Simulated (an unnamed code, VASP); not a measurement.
# Cross-check of MgF2 (1T-MgF2, 1 layer) between VASP and the unnamed code, part 2 of 2

Aim: how closely do two programs agree when they are given the same cell, functional and k mesh? Of the first pair: The structure shown is the start of the unnamed-code relaxation below; VASP solves that cell, so the two are compared at the walk's first step.

VASP 6.6.1 and the unnamed code.

So far: The starting structure; the unnamed code: relaxation, PBE.

**3. VASP: single point, PBE, start cell, pair 1**

Level of this step: VASP Kohn-Sham DFT of a periodic cell, PBE, VASP PAW PBE potentials, recommended; plane waves and PAW (F, Mg) (VASP).

The same cell, functional, mesh and smearing now go to VASP, with its own data sets.

Lines of VASP's logs that name or quote its potential files are left out.

INCAR

```
SYSTEM = MgF2
ALGO     = Normal         ! electronic algorithm
DIPOL    = 0.5 0.5 0.500
EDIFF    = 1E-6           ! SCF threshold, eV
ENCUT    = 520            ! plane-wave cutoff, eV
GGA      = PE             ! functional
IDIPOL   = 3            
ISIF     = 2              ! what is computed and relaxed
ISMEAR   = -1             ! smearing method
LASPH    = .True.         ! aspherical terms in the spheres
LCHARG   = .True.         ! write CHGCAR
LDIPOL   = .True.       
LELF     = .True.         ! ELF
LREAL    = .False.        ! projectors in reciprocal space
LVACPOTAV= .True.       
LVHAR    = .True.       
LWAVE    = .False.        ! write WAVECAR
NBANDS   = 15             ! bands
NELM     = 100            ! most SCF steps
PREC     = Accurate       ! precision mode
SIGMA    = 0.05           ! smearing width, eV
```

POSCAR

```
MgF2
1.0
    3.1000000000      0.0000000000      0.0000000000
   -1.5500000000      2.6846787517      0.0000000000
    0.0000000000      0.0000000000     16.7888543820
F Mg
2 1
Direct
    0.6666666667      0.3333333333      0.4467249420
    0.3333333333      0.6666666667      0.5532750580
    0.0000000000      0.0000000000      0.5000000000
```

KPOINTS

```
k-points
0
Gamma
  12 12 1
  0 0 0
```

Potentials, in the order of the species: F and Mg (PBE family, release 64).

Run with:

```
$ mpirun -np 1 vasp_std > vasp.out
```

Numbers of over 12 decimals in the logs are rounded to 6 here.

Log:

```text
[banner, memory and clock lines left out]
POSCAR found type information on POSCAR F Mg
 POSCAR found :  2 types and       3 ions
 LDA part: xc-table for (Slater+PW92), standard interpolation
 POSCAR, INCAR and KPOINTS ok, starting setup
 FFT: planning ... GRIDC
 FFT: planning ... GRID_SOFT
 FFT: planning ... GRID
 WAVECAR not read
 entering main loop
N       E                     dE             d eps       ncg     rms          rms(c)
DAV:   1     0.126597714260E+03    0.12660E+03   -0.67430E+03   618   0.814E+02
DAV:   2    -0.477761854090E+01   -0.13138E+03   -0.11381E+03   876   0.206E+02
DAV:   3    -0.167781305729E+02   -0.12001E+02   -0.11890E+02   675   0.699E+01
DAV:   4    -0.168885329483E+02   -0.11040E+00   -0.11035E+00   654   0.803E+00
DAV:   5    -0.168893715310E+02   -0.83858E-03   -0.83858E-03   689   0.681E-01    0.727E+00
DAV:   6    -0.154327099890E+02    0.14567E+01   -0.49077E+00   745   0.174E+01    0.220E+00
DAV:   7    -0.154276788471E+02    0.50311E-02   -0.10633E-01   696   0.177E+00    0.149E+00
DAV:   8    -0.154240111025E+02    0.36677E-02   -0.42524E-02   759   0.218E+00    0.212E-01
DAV:   9    -0.154227751407E+02    0.12360E-02   -0.73551E-03   759   0.627E-01    0.110E-01
DAV:  10    -0.154222790563E+02    0.49608E-03   -0.54072E-04   696   0.188E-01    0.467E-02
DAV:  11    -0.154224178232E+02   -0.13877E-03   -0.17901E-04   640   0.102E-01    0.209E-02
DAV:  12    -0.154226495690E+02   -0.23175E-03   -0.30994E-04   577   0.100E-01    0.738E-03
DAV:  13    -0.154229158795E+02   -0.26631E-03   -0.19905E-05   591   0.280E-02    0.820E-03
DAV:  14    -0.154231416707E+02   -0.22579E-03   -0.30650E-05   640   0.362E-02    0.501E-03
DAV:  15    -0.154232111715E+02   -0.69501E-04   -0.39057E-06   647   0.126E-02    0.249E-03
DAV:  16    -0.154232338557E+02   -0.22684E-04   -0.10751E-06   516   0.900E-03    0.193E-03
DAV:  17    -0.154232512314E+02   -0.17376E-04   -0.84403E-07   480   0.580E-03    0.451E-04
DAV:  18    -0.154232537011E+02   -0.24697E-05   -0.64989E-08   481   0.166E-03    0.417E-04
DAV:  19    -0.154232541730E+02   -0.47190E-06   -0.22014E-08   432   0.956E-04
   1 F= -.15423254E+02 E0= -.15423254E+02  d E =-.542204E-10
[... lines that VASP prints between these steps are left out, but for these:]
|                                                                             |
|           W    W    AA    RRRRR   N    N  II  N    N   GGGG   !!!           |
|           W    W   A  A   R    R  NN   N  II  NN   N  G    G  !!!           |
|           W    W  A    A  R    R  N N  N  II  N N  N  G       !!!           |
|           W WW W  AAAAAA  RRRRR   N  N N  II  N  N N  G  GGG   !            |
|           WW  WW  A    A  R   R   N   NN  II  N   NN  G    G                |
|           W    W  A    A  R    R  N    N  II  N    N   GGGG   !!!           |
|                                                                             |
|     Did not find any points to average over, which means that no vacuum     |
|     field-free region was found. Please increase the size of  your cell     |
|     in the dimension of the dipole correction to obtain accurate            |
|     workfunction values.                                                    |
|                                                                             |
```

OUTCAR, selected parts (step 3):

```text
 ion  position               nearest neighbor table
   1  0.667  0.333  0.447-   3 2.00   3 2.00   3 2.00
   2  0.333  0.667  0.553-   3 2.00   3 2.00   3 2.00
   3  0.000  0.000  0.500-   1 2.00   2 2.00   2 2.00   1 2.00   1 2.00   2 2.00

----------------------------------------------------------------------------------------

  volume of cell :     139.7253

  direct lattice vectors                    reciprocal lattice vectors
     3.100000000  0.000000000  0.000000000     0.322580645  0.186242022  0.000000000
    -1.550000000  2.684678752  0.000000000     0.000000000  0.372484045  0.000000000
     0.000000000  0.000000000 16.788854382     0.000000000  0.000000000  0.059563326

 Following reciprocal coordinates:
            Coordinates               Weight
  0.000000  0.000000  0.000000      1.000000
  0.083333 -0.000000  0.000000      6.000000
  0.166667  0.000000  0.000000      6.000000
  0.250000 -0.000000  0.000000      6.000000
  0.333333  0.000000  0.000000      6.000000
  0.416667 -0.000000  0.000000      6.000000
  0.500000 -0.000000  0.000000      3.000000
  0.083333  0.083333  0.000000      6.000000
  0.166667  0.083333  0.000000     12.000000
  0.250000  0.083333  0.000000     12.000000
  0.333333  0.083333  0.000000     12.000000
  0.416667  0.083333  0.000000     12.000000
  0.166667  0.166667  0.000000      6.000000
  0.250000  0.166667  0.000000     12.000000
  0.333333  0.166667  0.000000     12.000000
  0.416667  0.166667  0.000000      6.000000
  0.250000  0.250000  0.000000      6.000000
  0.333333  0.250000  0.000000     12.000000
  0.333333  0.333333  0.000000      2.000000
   k-points           NKPTS =     19   k-points in BZ     NKDIM =     19   number of bands    NBANDS=     15
   number of dos      NEDOS =    301   number of ions     NIONS =      3
   total plane-waves  NPLWV =  72576
   dimension x,y,z NGX =    24 NGY =   24 NGZ =  126
   dimension x,y,z NGXF=    48 NGYF=   48 NGZF=  252
[...]
band No.  band energies     occupation
      1     -27.4522      2.00000
      2     -27.2151      2.00000
      3     -10.6880      2.00000
      4     -10.0567      2.00000
      5      -9.2571      2.00000
      6      -8.3151      2.00000
      7      -8.1638      2.00000
      8      -7.9588      2.00000
      9       5.0029      0.00000
     10       5.1121      0.00000
     11       5.5871      0.00000
     12       5.8754      0.00000
     13       7.0913      0.00000
     14       7.1164      0.00000
     15       7.5735      0.00000

 k-point     8 :       0.0833    0.0833    0.0000
  band No.  band energies     occupation
      1     -27.9401      2.00000
      2     -27.0668      2.00000
      3      -9.6728      2.00000
      4      -9.3041      2.00000
      5      -8.9994      2.00000
      6      -8.3657      2.00000
      7      -8.1834      2.00000
      8      -7.7847      2.00000
      9       0.4598      0.00000
     10       1.5968      0.00000
     11       2.4112      0.00000
     12       3.4803      0.00000
     13       3.6186      0.00000
     14       5.4354      0.00000
     15       6.2460      0.00000

 k-point     9 :       0.1667    0.0833    0.0000
  band No.  band energies     occupation
      1     -27.8351      2.00000
      2     -27.0825      2.00000
      3      -9.7909      2.00000
      4      -9.6147      2.00000
      5      -9.1160      2.00000
      6      -8.4743      2.00000
      7      -8.2351      2.00000
      8      -7.6995      2.00000
      9       1.2183      0.00000
     10       2.1300      0.00000
     11       3.0060      0.00000
     12       4.0574      0.00000
     13       4.2012      0.00000
     14       6.0295      0.00000
     15       6.7542      0.00000

 k-point    10 :       0.2500    0.0833    0.0000
  band No.  band energies     occupation
      1     -27.7011      2.00000
      2     -27.1118      2.00000
      3     -10.1142      2.00000
      4      -9.8223      2.00000
      5      -9.2154      2.00000
      6      -8.4695      2.00000
      7      -8.2859      2.00000
      8      -7.6948      2.00000
      9       2.2042      0.00000
     10       2.9185      0.00000
     11       3.8839      0.00000
     12       4.8950      0.00000
     13       5.0407      0.00000
     14       6.8484      0.00000
     15       7.4787      0.00000

------------------------ aborting loop because EDIFF is reached ----------------------------------------

  FORCE on cell =-STRESS in cart. coord.  units (eV):
  Direction    XX          YY          ZZ          XY          YZ          ZX
  --------------------------------------------------------------------------------------
  augment    35.81843    35.81851    36.82788     0.00007     0.00000    -0.00000
  -------------------------------------------------------------------------------------
  Total        0.6619250      0.6619250      0.8261891     -0.0000000     -0.0000000     -0.0000000
  in kB        7.5900444      7.5900444      9.4735984     -0.0000000     -0.0000000     -0.0000000
  external PRESSURE =       8.2178957 kB  Pullay stress =       0.0000000 kB

 VOLUME and BASIS-vectors are now :
 -----------------------------------------------------------------------------
  energy-cutoff  :      520.00
  volume of cell :      139.73
      direct lattice vectors                 reciprocal lattice vectors
     3.100000000  0.000000000  0.000000000     0.322580645  0.186242022  0.000000000
    -1.550000000  2.684678752  0.000000000     0.000000000  0.372484045  0.000000000
     0.000000000  0.000000000 16.788854382     0.000000000  0.000000000  0.059563326

 POSITION                                       TOTAL-FORCE (eV/Angst)
 -----------------------------------------------------------------------------------
      1.55000      0.89489      7.50000         0.000000      0.000000     -0.510057
     -0.00000      1.78979      9.28885        -0.000000      0.000000      0.510057
      0.00000      0.00000      8.39443         0.000000      0.000000      0.000000
 -----------------------------------------------------------------------------------
    total drift:                               -0.000000      0.000000      0.000000

  FREE ENERGIE OF THE ION-ELECTRON SYSTEM (eV)
  ---------------------------------------------------
  free  energy   TOTEN  =       -15.4232541730 eV

  energy  without entropy=      -15.4232541730  energy(sigma->0) =      -15.42325417

 vacuum level on the upper side and lower side of the slab         1.888         1.888

[... 9 further parts left out ...]
```

**4. Comparison**

Known differences besides the potentials themselves: the data sets hold 24 valence electrons in the unnamed code (on its default PAW (the set named soft_2) files) and 16 in VASP; the cutoff is 420 eV in the unnamed code and 520 eV in VASP. Total energies have different zeros and are not compared.

Forces (eV/Å; atoms numbered as in POSCAR):

```tsv
atom	unnamed code x, y, z	VASP x, y, z
F1	0.000, 0.000, -0.541	0.000, 0.000, -0.510
F2	0.000, 0.000, 0.541	0.000, 0.000, 0.510
Mg3	0.000, 0.000, 0.000	0.000, 0.000, 0.000
```

The forces differ by 14 meV/Å r.m.s., which is 6.0 % of the r.m.s. force of 0.240 eV/Å (both taken over all components). Where the cell holds vacuum, a pressure given here is an average over it and none of the material.

**5. The unnamed code: relaxation, PBE**

This run makes the geometry at which the two programs are then compared.

The structure compared here is the end of the unnamed-code relaxation.

This is the run of step 2 again, met here at its other cell.

**6. VASP: single point, PBE, cell relaxed in part, pair 2**

The same cell, functional, mesh and smearing now go to VASP, with its own data sets.

INCAR

```
SYSTEM = MgF2
ALGO = Normal
DIPOL = 0.5 0.5 0.500
EDIFF = 1E-6
ENCUT = 520
GGA = PE
IDIPOL = 3
ISIF = 2
ISMEAR = -1
LASPH = .TRUE.
LCHARG = .FALSE.
LDIPOL = .TRUE.
LREAL = .FALSE.
LWAVE = .FALSE.
NBANDS = 15
NELM = 60
PREC = Accurate
SIGMA = 0.05
```

POSCAR

```
MgF2
1.0
    3.1090996831      0.0000000000      0.0000000000
   -1.5545498416      2.6925593085      0.0000000000
    0.0000000000      0.0000000000     16.7888543820
F Mg
2 1
Direct
    0.6666666667      0.3333333333      0.4438516188
    0.3333333333      0.6666666667      0.5561483829
    0.0000000000      0.0000000000      0.4999999984
```

KPOINTS

```
k-points
0
G
  12 12 1
  0 0 0
```

Run with:

```
$ mpirun -np 1 vasp_std > vasp.out
```

Log:

```text
[... set-up lines as in an earlier step ...]
 entering main loop
N       E                     dE             d eps       ncg     rms          rms(c)
DAV:   1     0.146895010964E+03    0.14690E+03   -0.64837E+03   594   0.814E+02
DAV:   2    -0.273704568767E+01   -0.14963E+03   -0.13308E+03   917   0.212E+02
DAV:   3    -0.167247683487E+02   -0.13988E+02   -0.13924E+02   668   0.779E+01
DAV:   4    -0.168628406970E+02   -0.13807E+00   -0.13806E+00   647   0.937E+00
[...]
DAV:  16    -0.154475056743E+02   -0.51095E-05   -0.28980E-07   558   0.427E-03    0.747E-04
DAV:  17    -0.154475173598E+02   -0.11686E-04   -0.20385E-07   448   0.273E-03    0.305E-04
DAV:  18    -0.154475176115E+02   -0.25172E-06   -0.19372E-08   551   0.876E-04
   1 F= -.15447518E+02 E0= -.15447518E+02  d E =-.415486E-10
```

OUTCAR, selected parts (step 6):

```text
 POSITION                                       TOTAL-FORCE (eV/Angst)
 -----------------------------------------------------------------------------------
      1.55455      0.89752      7.45176         0.000000      0.000000      0.035020
     -0.00000      1.79504      9.33709        -0.000000      0.000000     -0.035020
      0.00000      0.00000      8.39443         0.000000      0.000000      0.000000
 -----------------------------------------------------------------------------------
    total drift:                               -0.000000      0.000000     -0.000062

  FREE ENERGIE OF THE ION-ELECTRON SYSTEM (eV)
  ---------------------------------------------------
  free  energy   TOTEN  =       -15.4475176115 eV

  energy  without entropy=      -15.4475176115  energy(sigma->0) =      -15.44751761
```

**7. Side by side**

What differs besides the data sets and the points named for the pairs above, as far as they apply: the data sets hold 24 valence electrons in the unnamed code (on its default PAW (the set named soft_2) files) and 16 in VASP; the unnamed code's pressure holds a Pulay correction, VASP's none. Total energies have different zeros and are not compared.

Compared:

```tsv
quantity	unnamed code	VASP	difference
pressure (GPa)	0.02	-0.15	+0.17
gap on the k mesh (eV)	7.439	7.410	+0.029
```

The largest component of a force difference here is 33 meV/Å. A gap on the mesh is an upper bound, since the band edges may lie between its points. Where the cell holds vacuum, a pressure given here is an average over it and none of the material.

**8. Outcome**

| Item | Value |
| --- | --- |
| r.m.s. force difference (single point, PBE, start cell, pair 1) | 6.0 % of the r.m.s. force |
| r.m.s. force difference (single point, PBE, cell relaxed in part, pair 2) | 15 meV/Å |

What this shows: The r.m.s. force difference is 6.0 % of the r.m.s. force (single point, PBE, start cell, pair 1), beyond the 3 % picked in this series as the mark of a large difference. The data sets hold unlike numbers of valence electrons (24 in the unnamed code and 16 in VASP), so part of the differences may come from the potentials. What causes the difference of the single point, PBE, start cell, pair 1 pair stays open here. What causes the difference of the single point, PBE, cell relaxed in part, pair 2 pair stays open here. Such differences can come from data sets, numerical settings and the points named under the comparisons, not from the functional's error against experiment.

[Lines on the potential files, build, host, timing and source positions are cut from VASP's logs without a mark.]

[Logs are printed without paths, hosts, clocks, repeated set-up lines and the standing remarks that a program may print on its own settings, such as how far it seeks lower states.]

[Hosts, paths, dates, database ids (printed as entryN), source tags and the programs' standing remarks are cut or masked in the printed files.]

[VASP runs that did not converge can be left out without a line of their own.]
